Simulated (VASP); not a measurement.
# H on Au(100): which site?, part 4 of 6

Aim: adsorption energies of H on the high-symmetry sites of Au(100), at a coverage of 1/4.

VASP 6.6.1, plane waves and PAW; the level of theory is named at each step.

So far. Step 6 (Relaxing the atoms): The run ended after 3 ionic steps, 0.006 eV below its first step, once the forces on the free atoms met EDIFFG = -0.03. Step 6 (Relaxing the atoms): Energy at zero smearing: -6.48247 eV.

### 7. Relaxing the adsorbate, site ontop

This step: PBEsol; plane waves and PAW (Au, H) (VASP 6.6.1).

System of this step: HAu16 (Au(100)). The cell holds 17 atoms: 16 Au and 1 H. Cell: a = 5.773 Å, b = 5.773 Å, c = 21.123 Å, α = 90.0°, β = 90.0°, γ = 90.0°. It derives from Au. H over the ontop site of Au(100). Vacuum lies along c.

The adsorbate starts over a high-symmetry site, and it relaxes with the upper layers within that symmetry.

The input, INCAR:

```
SYSTEM = HAu16
PREC = Normal
ENCUT = 320
EDIFF = 1E-05
NELM = 120
ISMEAR = 1
SIGMA = 0.15
LREAL = Auto
ALGO = Fast
GGA = PS
NBANDS = 109
LASPH = .TRUE.
LORBIT = 11
LWAVE = .FALSE.
LCHARG = .FALSE.
KPAR = 2
NCORE = 2
IBRION = 2
NSW = 50
ISIF = 2
EDIFFG = -0.03
POTIM = 0.4
MAXMIX = 40
IDIPOL = 3
LDIPOL = .TRUE.
DIPOL = 0.5 0.5 0.513
```

The input, POSCAR:

```
HAu16
1.0
    5.7727996902      0.0000000000      0.0000000000
    0.0000000000      5.7727996902      0.0000000000
    0.0000000000      0.0000000000     21.1229787111
Au H
16 1
Selective dynamics
Direct
    0.2500000000      0.2500000000      0.3550635600  F F F
    0.7500000000      0.2500000000      0.3550635600  F F F
    0.2500000000      0.7500000000      0.3550635600  F F F
    0.7500000000      0.7500000000      0.3550635600  F F F
    0.0000000000      0.0000000000      0.4516878500  F F F
    0.5000000000      0.0000000000      0.4516878500  F F F
    0.0000000000      0.5000000000      0.4516878500  F F F
    0.5000000000      0.5000000000      0.4516878500  F F F
    0.2500000000      0.2500000000      0.5490116100  T T T
    0.7500000000      0.2500000000      0.5490116100  T T T
    0.2500000000      0.7500000000      0.5490116100  T T T
    0.7500000000      0.7500000000      0.5490116100  T T T
    0.0000000000      0.0000000000      0.6443859000  T T T
    0.5000000000      0.0000000000      0.6443859000  T T T
    0.0000000000      0.5000000000      0.6443859000  T T T
    0.5000000000      0.5000000000      0.6443859000  T T T
    0.0000000000      0.0000000000      0.7177657000  T T T
```

The input, KPOINTS:

```
Automatic mesh
0
Gamma
4 4 1
0 0 0
```

PAW data sets: Au and H (PBE family, release 64).

Started as:

```bash
$ mpirun -np 4 vasp_std
```

What it wrote:

```text
[banner, memory and clock lines left out]
running    4 mpi-ranks, on    1 nodes
 distrk:  each k-point on    2 cores,    2 groups
 distr:  one band on    2 cores,    1 groups

 POSCAR found type information on POSCAR AuH
 POSCAR found :  2 types and      17 ions
 [... a notice as in an earlier step ...]

 LDA part: xc-table for (Slater+PW92), standard interpolation
 POSCAR, INCAR and KPOINTS ok, starting setup
 FFT: planning ... GRIDC
 FFT: planning ... GRID_SOFT
 FFT: planning ... GRID
 WAVECAR not read
 entering main loop
       N       E                     dE             d eps       ncg     rms          rms(c)
DAV:   1     0.960933893996E+03    0.96093E+03   -0.61911E+04  1332   0.953E+02
DAV:   2    -0.977549915632E+01   -0.97071E+03   -0.89693E+03  1536   0.240E+02
DAV:   3    -0.652838219819E+02   -0.55508E+02   -0.53524E+02  1459   0.541E+01
DAV:   4    -0.666022153594E+02   -0.13184E+01   -0.13110E+01  1560   0.851E+00
DAV:   5    -0.666426664183E+02   -0.40451E-01   -0.40425E-01  1523   0.145E+00    0.327E+01
RMM:   6    -0.611445001625E+02    0.54982E+01   -0.15030E+01  1313   0.122E+01    0.220E+01
RMM:   7    -0.609972203200E+02    0.14728E+00   -0.32758E+00  1317   0.462E+00    0.822E+00
RMM:   8    -0.610197575506E+02   -0.22537E-01   -0.98508E-01  1315   0.266E+00    0.316E+00
RMM:   9    -0.610886825625E+02   -0.68925E-01   -0.39211E-01  1326   0.145E+00    0.230E+00
RMM:  10    -0.608329960372E+02    0.25569E+00   -0.92197E-02  1316   0.712E-01    0.498E-01
RMM:  11    -0.608323840135E+02    0.61202E-03   -0.10889E-02  1327   0.280E-01    0.270E-01
RMM:  12    -0.608323726334E+02    0.11380E-04   -0.24767E-03  1350   0.125E-01    0.124E-01
RMM:  13    -0.608325987696E+02   -0.22614E-03   -0.72545E-04  1373   0.622E-02    0.660E-02
RMM:  14    -0.608325980183E+02    0.75127E-06   -0.15083E-04  1311   0.322E-02    0.153E-02
RMM:  15    -0.608326488623E+02   -0.50844E-04   -0.41440E-05   926   0.142E-02    0.112E-02
RMM:  16    -0.608326973526E+02   -0.48490E-04   -0.10714E-05   788   0.791E-03    0.616E-03
RMM:  17    -0.608327512535E+02   -0.53901E-04   -0.66888E-06   781   0.539E-03    0.522E-03
RMM:  18    -0.608328033140E+02   -0.52060E-04   -0.41012E-06   662   0.381E-03    0.296E-03
RMM:  19    -0.608328378819E+02   -0.34568E-04   -0.22452E-06   534   0.301E-03    0.225E-03
RMM:  20    -0.608328619075E+02   -0.24026E-04   -0.21139E-06   567   0.293E-03    0.681E-04
RMM:  21    -0.608328668978E+02   -0.49903E-05   -0.46757E-07   328   0.206E-03
   1 F= -.60832867E+02 E0= -.60823664E+02  d E =-.608329E+02
 curvature:   0.00 expect dE= 0.000E+00 dE for cont linesearch  0.000E+00
 trial: gam= 0.00000 g(F)=  0.317E-01 g(S)=  0.000E+00 ort = 0.000E+00 (trialstep = 0.100E+01)
 search vector abs. value=  0.317E-01
 bond charge predicted
       N       E                     dE             d eps       ncg     rms          rms(c)
DAV:   1    -0.608458250607E+02   -0.12963E-01   -0.19291E+00  1384   0.346E+00    0.300E-01
RMM:   2    -0.608477333597E+02   -0.19083E-02   -0.23014E-02  1312   0.484E-01    0.181E-01
RMM:   3    -0.608478023576E+02   -0.68998E-04   -0.40430E-03  1329   0.200E-01    0.738E-02
RMM:   4    -0.608478450812E+02   -0.42724E-04   -0.10779E-03  1384   0.906E-02    0.400E-02
RMM:   5    -0.608478735586E+02   -0.28477E-04   -0.27511E-04  1321   0.474E-02    0.291E-02
RMM:   6    -0.608478806525E+02   -0.70939E-05   -0.69399E-05  1233   0.240E-02
   2 F= -.60847881E+02 E0= -.60838673E+02  d E =-.150138E-01
[... from here on, the cycles between the ionic steps are left out ...]
   3 F= -.60847911E+02 E0= -.60838717E+02  d E =-.150441E-01
   4 F= -.60855081E+02 E0= -.60845899E+02  d E =-.716964E-02
   5 F= -.60862196E+02 E0= -.60853115E+02  d E =-.142850E-01
   6 F= -.60860449E+02 E0= -.60851705E+02  d E =-.125383E-01
   7 F= -.60863928E+02 E0= -.60854966E+02  d E =-.160171E-01
   8 F= -.60869768E+02 E0= -.60860948E+02  d E =-.584016E-02
   9 F= -.60875802E+02 E0= -.60867166E+02  d E =-.118742E-01
  10 F= -.60876001E+02 E0= -.60867382E+02  d E =-.120727E-01
  11 F= -.60876065E+02 E0= -.60867544E+02  d E =-.645235E-04
  12 F= -.60876670E+02 E0= -.60868111E+02  d E =-.669596E-03
  13 F= -.60877015E+02 E0= -.60868482E+02  d E =-.344727E-03
  14 F= -.60877046E+02 E0= -.60868523E+02  d E =-.375341E-03
  15 F= -.60877344E+02 E0= -.60868868E+02  d E =-.298600E-03
  16 F= -.60877458E+02 E0= -.60869020E+02  d E =-.411746E-03
 curvature:  -3.53 expect dE=-0.849E-03 dE for cont linesearch -0.856E-05
 trial: gam= 1.49111 g(F)=  0.241E-03 g(S)=  0.000E+00 ort =-0.261E-04 (trialstep = 0.962E+00)
 search vector abs. value=  0.788E-03
 bond charge predicted
       N       E                     dE             d eps       ncg     rms          rms(c)
DAV:   1    -0.608774944087E+02   -0.38335E-04   -0.17818E-01  1349   0.102E+00    0.678E-02
RMM:   2    -0.608776137448E+02   -0.11934E-03   -0.12677E-03  1305   0.142E-01    0.547E-02
RMM:   3    -0.608776351378E+02   -0.21393E-04   -0.25472E-04  1287   0.575E-02    0.536E-02
RMM:   4    -0.608776346238E+02    0.51400E-06   -0.58304E-05  1070   0.238E-02
  17 F= -.60877635E+02 E0= -.60869251E+02  d E =-.177124E-03
 trial-energy change:   -0.000177  1 .order   -0.000117   -0.000194   -0.000039
 step:   1.0306(harm=  1.2039)  dis= 0.00338  next Energy=   -60.877636 (dE=-0.179E-03)
 reached required accuracy - stopping structural energy minimisation
```

Elapsed: 8.1 min, on 4 MPI ranks of Intel Xeon Platinum 8488C (Sapphire Rapids), shared host; peak memory 0.99 GiB; 32 min of CPU time.

Parts of OUTCAR (step 7):

```text
   NELECT =     177.0000    total number of electrons

 dipolmoment           0.000000      0.000000      0.007023 electrons x Angstroem

 E-fermi :   0.4211

 k-point     1 :       0.0000    0.0000    0.0000
  band No.  band energies     occupation
    ...
     86       0.1058      2.01133
     87       0.1542      2.03047
     88       0.1542      2.03047
     89       0.4326      0.87060
     90       0.4326      0.87060
     91       0.4769      0.41604
     92       0.4801      0.38800
     93       0.9197     -0.00003
     94       2.1702     -0.00000
     95       2.5124     -0.00000
    ...

  Total      -15.2492859    -15.2492859     -2.9262589      0.0000000      0.0000000      0.0000000
  in kB      -34.7081889    -34.7081889     -6.6603214      0.0000000      0.0000000      0.0000000
  external PRESSURE =     -25.3588997 kB  Pullay stress =       0.0000000 kB

 POSITION                                       TOTAL-FORCE (eV/Angst)
 -----------------------------------------------------------------------------------
      1.44320      1.44320      7.50000         0.019399      0.019399      0.118875
      4.32960      1.44320      7.50000        -0.019399      0.019399      0.118875
      1.44320      4.32960      7.50000         0.019399     -0.019399      0.118875
      4.32960      4.32960      7.50000        -0.019399     -0.019399      0.118875
      0.00000      0.00000      9.54099        -0.000000     -0.000000     -0.158032
      2.88640      0.00000      9.54099        -0.000000     -0.000000     -0.104250
      0.00000      2.88640      9.54099         0.000000     -0.000000     -0.104250
      2.88640      2.88640      9.54099         0.000000     -0.000000     -0.138398
      1.43134      1.43134     11.59100         0.005047      0.005047      0.006343
      4.34146      1.43134     11.59100        -0.005047      0.005047      0.006343
      1.43134      4.34146     11.59100         0.005047     -0.005047      0.006343
      4.34146      4.34146     11.59100        -0.005047     -0.005047      0.006343
      5.77280      0.00000     13.71417         0.000000     -0.000000      0.011375
      2.88640      0.00000     13.61155         0.000000     -0.000000      0.003039
      5.77280      2.88640     13.61155         0.000000     -0.000000      0.003039
      2.88640      2.88640     13.56634         0.000000     -0.000000     -0.013429
      0.00000      0.00000     15.30659        -0.000000     -0.000000      0.000037
 -----------------------------------------------------------------------------------
    total drift:                                0.000000      0.000000     -0.053656

  FREE ENERGIE OF THE ION-ELECTRON SYSTEM (eV)
  ---------------------------------------------------
  free  energy   TOTEN  =       -60.8776346238 eV

  energy  without entropy=      -60.8524848226  energy(sigma->0) =      -60.86925136

 vacuum level on the upper side and lower side of the slab         5.593         5.579

[... 9 parts as in an earlier step ...]

[... 9 further parts left out ...]
```

CONTCAR:

```
HAu16
   1.00000000000000
     5.7727996902000003    0.0000000000000000    0.0000000000000000
     0.0000000000000000    5.7727996902000003    0.0000000000000000
     0.0000000000000000    0.0000000000000000   21.1229787111000000
  Au              H
    16     1
Selective dynamics
Direct
     0.2500000000000000    0.2500000000000000    0.3550635599999978   F   F   F
     0.7500000000000000    0.2500000000000000    0.3550635599999978   F   F   F
     0.2500000000000000    0.7500000000000000    0.3550635599999978   F   F   F
     0.7500000000000000    0.7500000000000000    0.3550635599999978   F   F   F
     0.0000000000000000    0.0000000000000000    0.4516878499999990   F   F   F
     0.5000000000000000    0.0000000000000000    0.4516878499999990   F   F   F
     0.0000000000000000    0.5000000000000000    0.4516878499999990   F   F   F
     0.5000000000000000    0.5000000000000000    0.4516878499999990   F   F   F
     0.2479461957501545    0.2479461957501545    0.5487386619251596   T   T   T
     0.7520538042498457    0.2479461957501545    0.5487386619251596   T   T   T
     0.2479461957501545    0.7520538042498457    0.5487386619251596   T   T   T
     0.7520538042498457    0.7520538042498457    0.5487386619251596   T   T   T
     1.0000000000000000    0.0000000000000000    0.6492537934524304   T   T   T
     0.5000000000000000    0.0000000000000000    0.6443953613311204   T   T   T
     1.0000000000000000    0.5000000000000000    0.6443953613311204   T   T   T
     0.5000000000000000    0.5000000000000000    0.6422550690247636   T   T   T
     0.0000000000000000    0.0000000000000000    0.7246417754961230   T   T   T
```

The steps of the relaxation:

| step | energy less that of the first step (eV) | largest force (eV/Å) |
| --- | --- | --- |
| 1 | 0.0000 | 0.8099 |
| 2 | -0.0150 | 0.4380 |
| 3 | -0.0150 | 0.3956 |
| 4 | -0.0222 | 0.3058 |
| 5 | -0.0293 | 0.1613 |
| 6 | -0.0276 | 0.2316 |
| 7 | -0.0311 | 0.1407 |
| 8 | -0.0369 | 0.1129 |
| 9 | -0.0429 | 0.0937 |
| 10 | -0.0431 | 0.1048 |
| 11 | -0.0432 | 0.1956 |
| 12 | -0.0438 | 0.0467 |
| 13 | -0.0441 | 0.0403 |
| 14 | -0.0442 | 0.0443 |
| 15 | -0.0445 | 0.0376 |
| 16 | -0.0446 | 0.0650 |
| 17 | -0.0448 | 0.0134 |

The atoms that moved most (Å):

| atom | dx | dy | dz | length |
| --- | --- | --- | --- | --- |
| H17 | 0.000 | 0.000 | 0.145 | 0.145 |
| Au13 | 0.000 | 0.000 | 0.103 | 0.103 |
| Au16 | 0.000 | 0.000 | -0.045 | 0.045 |
| Au10 | 0.012 | -0.012 | -0.006 | 0.018 |
| Au11 | -0.012 | 0.012 | -0.006 | 0.018 |
| Au12 | 0.012 | 0.012 | -0.006 | 0.018 |
| Au9 | -0.012 | -0.012 | -0.006 | 0.018 |

Final coordinates:

```cif
data_structure
_symmetry_space_group_name_H-M 'P 1'
_symmetry_Int_Tables_number 1
_cell_length_a 5.7728
_cell_length_b 5.7728
_cell_length_c 21.1230
_cell_angle_alpha 90.000
_cell_angle_beta 90.000
_cell_angle_gamma 90.000
_cell_volume 703.93
loop_
_atom_site_label
_atom_site_type_symbol
_atom_site_fract_x
_atom_site_fract_y
_atom_site_fract_z
_atom_site_occupancy
Au1 Au 0.25000 0.25000 0.35506 1
Au2 Au 0.75000 0.25000 0.35506 1
Au3 Au 0.25000 0.75000 0.35506 1
Au4 Au 0.75000 0.75000 0.35506 1
Au5 Au 0.00000 0.00000 0.45169 1
Au6 Au 0.50000 0.00000 0.45169 1
Au7 Au 0.00000 0.50000 0.45169 1
Au8 Au 0.50000 0.50000 0.45169 1
Au9 Au 0.24795 0.24795 0.54874 1
Au10 Au 0.75205 0.24795 0.54874 1
Au11 Au 0.24795 0.75205 0.54874 1
Au12 Au 0.75205 0.75205 0.54874 1
Au13 Au 0.00000 0.00000 0.64925 1
Au14 Au 0.50000 0.00000 0.64440 1
Au15 Au 0.00000 0.50000 0.64440 1
Au16 Au 0.50000 0.50000 0.64226 1
H17 H 0.00000 0.00000 0.72464 1
```

This step gave:

```yaml
electronic_cycles: 115
electrons: 177
free_energy_toten: -60.8776 eV
energy_at_zero_smearing: -60.8693 eV
fermi_energy: 0.4211 eV
dipole_moment: 0, 0, 0.007023 e·Å
```

The run ended after 17 ionic steps, 0.045 eV below its first step, once the forces on the free atoms met EDIFFG = -0.03.

(Continued in part 5 of 6.)

[Lines on the potential files, build, host, timing and source positions are cut from VASP's logs without a mark.]

[Logs are printed without paths, hosts, clocks, repeated set-up lines and the standing remarks that a program may print on its own settings, such as how far it seeks lower states.]

[Hosts, paths, dates, database ids (printed as entryN), source tags and the programs' standing remarks are cut or masked in the printed files.]

[Runs that stopped without an error message from VASP are left out.]

[In band tables of VASP the shares of atoms and orbitals are scaled to a sum of 1 inside the atoms' spheres.]
